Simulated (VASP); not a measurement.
A convergence study with VASP on Gd (space group no. 194 when undisturbed): a few settings are varied, all else stays as given below, so the limit is that of these other settings. One atom is moved off its site, so that forces are finite.

```yaml
crystal:
  lattice:
    - [1.82045, -3.15310, 0.00000]
    - [1.82045, 3.15310, 0.00000]
    - [0.00000, 0.00000, 5.79734]
  atoms:
    - { symbol: Gd, position: [0.33333, 0.66667, 0.25862], spin: 7.0 }
    - { symbol: Gd, position: [0.66667, 0.33333, 0.75000], spin: 7.0 }
```

Method: PBE GGA, VASP's PBE PAW potentials (set 64) (plane waves; VASP). The last row used: 300 eV cut-off, 17×17×9 Γ-centred mesh shifted by (0.5, 0.5, 0.5), Fermi-Dirac smearing of 0.10 eV, potentials Gd.

```tsv
setting	E (eV/atom)	pressure (GPa)	largest force (eV/Å)	moment (μB)	irreducible k-points
2×2×1 mesh	-11.3327	4.90	0.001	15.695	2
2×2×2 mesh	-11.4061	3.66	0.114	15.262	3
3×3×2 mesh	-11.6244	1.21	0.120	15.366	6
4×4×2 mesh	-11.6190	0.76	0.127	15.231	10
5×5×3 mesh	(withheld)	1.21	0.119	15.145	24
6×6×3 mesh	-11.6151	0.38	0.116	15.168	33
6×6×4 mesh	-11.6203	0.39	0.124	15.116	42
7×7×4 mesh	-11.6198	0.85	0.121	15.117	56
8×8×5 mesh	-11.6204	0.59	0.119	15.155	92
9×9×5 mesh	-11.6204	(withheld)	0.120	(withheld)	115
10×10×6 mesh	-11.6195	0.44	0.118	15.138	165
11×11×6 mesh	-11.6195	0.55	0.118	15.138	198
12×12×7 mesh	-11.6196	0.39	0.119	15.145	276
14×14×8 mesh	-11.6195	0.43	0.119	15.140	420
15×15×8 mesh	-11.6195	0.45	0.118	15.140	480
17×17×9 mesh	-11.6195	0.51	0.119	15.141	693
```

### Question
Fill in the missing entries.

### Answer

- 9×9×5 mesh, pressure (GPa): 0.58
- 9×9×5 mesh, moment (μB): 15.158
- 5×5×3 mesh, E (eV/atom): -11.6138

Left out are rungs that failed or repeat a setting and relaxations that didn't move; long series are thinned to 24 rows.

The structure is a typed Gd crystal (space group no. 194). The cell was not relaxed at this level, it is distorted from the ideal structure. The spin order is the one that the start imposed; others were not tried in this run.
